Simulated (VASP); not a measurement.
All values below come from PBE GGA with D3 dispersion (zero damping), VASP's PBE PAW potentials (set 64) (plane waves; VASP).

Input for VASP

### KPOINTS
```
Automatic mesh
0
Gamma
  12 12 6
```

### POSCAR
```
TiS2
1
    1.6947800702    -2.9354455557     0.0000000000
    1.6947800702     2.9354455557    -0.0000000000
    0.0000000000     0.0000000000     5.7053170018
Ti S
1 2
Direct
  0.0000000000   0.0000000000   0.0000000000
  0.3333330000   0.6666670000   0.2497063362
  0.6666670000   0.3333330000   0.7502936638
```

INCAR:
```
SYSTEM = TiS2
PREC = Accurate; ENCUT = 520; LREAL = .FALSE.
LASPH = .TRUE.
EDIFF = 1E-7; NELM = 100; ALGO = Normal
LMAXMIX = 4
ISMEAR = -5
GGA = PE; IVDW = 11
ISIF = 2
LWAVE = .FALSE.; LCHARG = .TRUE.; LORBIT = 11
NEDOS = 601
LEFG = .TRUE.
```

POTCAR, in this order: Ti_sv S (PBE.64 set). Program: vasp_std.

The run wrote:

### OUTCAR
```
 ion  position               nearest neighbor table
   1  0.000  0.000  0.000-   2 2.42   3 2.42   3 2.42   2 2.42   3 2.42   2 2.42
   2  0.333  0.667  0.250-   1 2.42   1 2.42   1 2.42
   3  0.667  0.333  0.750-   1 2.42   1 2.42   1 2.42
  LATTYP: Found a hexagonal cell.
 ALAT       =     3.3895604578
 C/A-ratio  =     1.6832026078
 Subroutine PRICEL returns:
 Original cell was already a primitive cell.
 Subroutine GETGRP returns: Found 12 space group operations
The static configuration has the point symmetry D_3d.
The dynamic configuration has the point symmetry D_3d.
 Subroutine INISYM returns: Found 12 space group operations
 Subroutine IBZKPT returns following result:
 Found    100 irreducible k-points:

 Following reciprocal coordinates:
            Coordinates               Weight
  0.000000  0.000000  0.000000      1.000000
  0.083333 -0.000000  0.000000      6.000000
  0.166667 -0.000000  0.000000      6.000000
  0.250000  0.000000  0.000000      6.000000
  0.333333  0.000000  0.000000      6.000000
  0.416667  0.000000  0.000000      6.000000
  0.500000  0.000000  0.000000      3.000000
  0.083333  0.083333  0.000000      6.000000
  0.166667  0.083333  0.000000     12.000000
  0.250000  0.083333  0.000000     12.000000
  0.333333  0.083333  0.000000     12.000000
  0.416667  0.083333  0.000000     12.000000
  0.166667  0.166667  0.000000      6.000000
  0.250000  0.166667  0.000000     12.000000
  0.333333  0.166667  0.000000     12.000000
  0.416667  0.166667  0.000000      6.000000
  0.250000  0.250000  0.000000      6.000000
  0.333333  0.250000  0.000000     12.000000
  0.333333  0.333333  0.000000      2.000000
  0.000000  0.000000  0.166667      2.000000
  0.083333 -0.000000  0.166667      6.000000
 -0.000000  0.083333  0.166667      6.000000
  0.166667 -0.000000  0.166667      6.000000
 -0.000000  0.166667  0.166667      6.000000
  0.250000  0.000000  0.166667      6.000000
  0.000000  0.250000  0.166667      6.000000
  0.333333  0.000000  0.166667      6.000000
  0.000000  0.333333  0.166667      6.000000
  0.416667  0.000000  0.166667      6.000000
  0.000000  0.416667  0.166667      6.000000
  0.500000  0.000000  0.166667      6.000000
  0.083333  0.083333  0.166667     12.000000
  0.166667  0.083333  0.166667     12.000000
 -0.083333  0.250000  0.166667     12.000000
  0.250000  0.083333  0.166667     12.000000
 -0.083333  0.333333  0.166667     12.000000
  0.333333  0.083333  0.166667     12.000000
 -0.083333  0.416667  0.166667     12.000000
  0.416667  0.083333  0.166667     12.000000
 -0.083333  0.500000  0.166667     12.000000
   k-points           NKPTS =    100   k-points in BZ     NKDIM =    100   number of bands    NBANDS=     16
   number of dos      NEDOS =    601   number of ions     NIONS =      3
   total plane-waves  NPLWV =  32928
   dimension x,y,z NGX =    28 NGY =   28 NGZ =   42
   dimension x,y,z NGXF=    56 NGYF=   56 NGZF=   84
   ions per type =               1   2
   PREC   = accura    normal or accurate (medium, high low for compatibility)
   ISTART =      0    job   : 0-new  1-cont  2-samecut
   ICHARG =      2    charge: 1-file 2-atom 10-const
   ISPIN  =      1    spin polarized calculation?
   LNONCOLLINEAR =      F non collinear calculations
   LSORBIT =      F    spin-orbit coupling
   INIWAV =      1    electr: 0-lowe 1-rand  2-diag
   ENCUT  =  520.0 eV  38.22 Ry    6.18 a.u.   6.30  6.30 10.61*2*pi/ulx,y,z
   NELM   =    100;   NELMIN=  2; NELMDL= -5     # of ELM steps
   EDIFF  = 0.1E-06   stopping-criterion for ELM
   LREAL  =      F    real-space projection
...
```

File OSZICAR:
```
       N       E                     dE             d eps       ncg     rms          rms(c)
DAV:   1     0.211327798190E+03    0.21133E+03   -0.11937E+04  3200   0.151E+03
DAV:   2    -0.107871976859E+01   -0.21241E+03   -0.21055E+03  3480   0.386E+02
DAV:   3    -0.230601779810E+02   -0.21981E+02   -0.21920E+02  5072   0.112E+02
DAV:   4    -0.236497895980E+02   -0.58961E+00   -0.58938E+00  4040   0.190E+01
DAV:   5    -0.236766448063E+02   -0.26855E-01   -0.26854E-01  5264   0.348E+00    0.149E+01
DAV:   6    -0.210276073719E+02    0.26490E+01   -0.41773E+01  4432   0.526E+01    0.115E+01
DAV:   7    -0.202117387784E+02    0.81587E+00   -0.21768E+01  4544   0.333E+01    0.593E+00
DAV:   8    -0.200011868815E+02    0.21055E+00   -0.43523E+00  4064   0.165E+01    0.300E+00
DAV:   9    -0.199260029707E+02    0.75184E-01   -0.55650E-01  4256   0.597E+00    0.641E-01
DAV:  10    -0.199256085276E+02    0.39444E-03   -0.21993E-02  3752   0.131E+00    0.373E-01
DAV:  11    -0.199291002321E+02   -0.34917E-02   -0.20513E-02  4912   0.102E+00    0.372E-01
DAV:  12    -0.199259879639E+02    0.31123E-02   -0.13985E-02  4712   0.827E-01    0.677E-02
DAV:  13    -0.199260906306E+02   -0.10267E-03   -0.18605E-04  3560   0.122E-01    0.420E-02
DAV:  14    -0.199259788804E+02    0.11175E-03   -0.14786E-04  5136   0.880E-02    0.102E-02
DAV:  15    -0.199259724167E+02    0.64637E-05   -0.46149E-06  3360   0.169E-02    0.676E-03
DAV:  16    -0.199259670536E+02    0.53631E-05   -0.13405E-06  4640   0.721E-03    0.301E-03
DAV:  17    -0.199259656293E+02    0.14243E-05   -0.12971E-07  2256   0.268E-03    0.235E-03
DAV:  18    -0.199259659914E+02   -0.36215E-06   -0.16336E-08  2176   0.128E-03    0.929E-04
DAV:  19    -0.199259668397E+02   -0.84823E-06   -0.18348E-08  2104   0.890E-04    0.340E-04
DAV:  20    -0.199259674883E+02   -0.64863E-06   -0.11628E-08  1888   0.728E-04    0.425E-05
DAV:  21    -0.199259675260E+02   -0.37765E-07   -0.12806E-09  1800   0.307E-04
   1 F= -.20580257E+02 E0= -.20580257E+02  d E =0.000000E+00
```

File OUTCAR:
```
------------------------ aborting loop because EDIFF is reached ----------------------------------------
 Edisp (eV)   -0.65429
  FORCE on cell =-STRESS in cart. coord.  units (eV):
  Direction    XX          YY          ZZ          XY          YZ          ZX
  --------------------------------------------------------------------------------------
  Total       0.12787     0.12787    -0.02389     0.00000    -0.00000     0.00000
  in kB       3.60910     3.60910    -0.67437     0.00000    -0.00000     0.00000
  external pressure =        2.18 kB  Pullay stress =        0.00 kB
  volume of cell :       56.77
      direct lattice vectors                 reciprocal lattice vectors
     1.694780070 -2.935445556  0.000000000     0.295023531 -0.170331894  0.000000000
     1.694780070  2.935445556  0.000000000     0.295023531  0.170331894  0.000000000
     0.000000000  0.000000000  5.705317002     0.000000000  0.000000000  0.175275099
  FREE ENERGIE OF THE ION-ELECTRON SYSTEM (eV)
  ---------------------------------------------------
  free  energy   TOTEN  =       -20.5802571140 eV

  energy  without entropy=      -20.5802571140  energy(sigma->0) =      -20.58025711

 total charge

# of ion       s       p       d       tot
------------------------------------------
    1        2.190   6.196   1.805  10.190
    2        1.356   2.377   0.000   3.733
    3        1.356   2.377   0.000   3.733
--------------------------------------------------
tot          4.902  10.949   1.805  17.657

 Electric field gradients after diagonalization (V/A^2)
 (convention: |V_zz| > |V_xx| > |V_yy|)
----------------------------------------------------------------------
 ion       V_xx      V_yy      V_zz     asymmetry (V_yy - V_xx)/ V_zz
----------------------------------------------------------------------
   1      10.080    10.076   -20.156       0.000
   2       5.382     5.382   -10.764       0.000
   3       5.382     5.382   -10.764       0.000
```
(Selected blocks of OUTCAR.)

For a metal the tetrahedron method with Blöchl corrections gives inexact stress and forces.

The compound is TiS2 in the 1T layered structure. It was relaxed first.
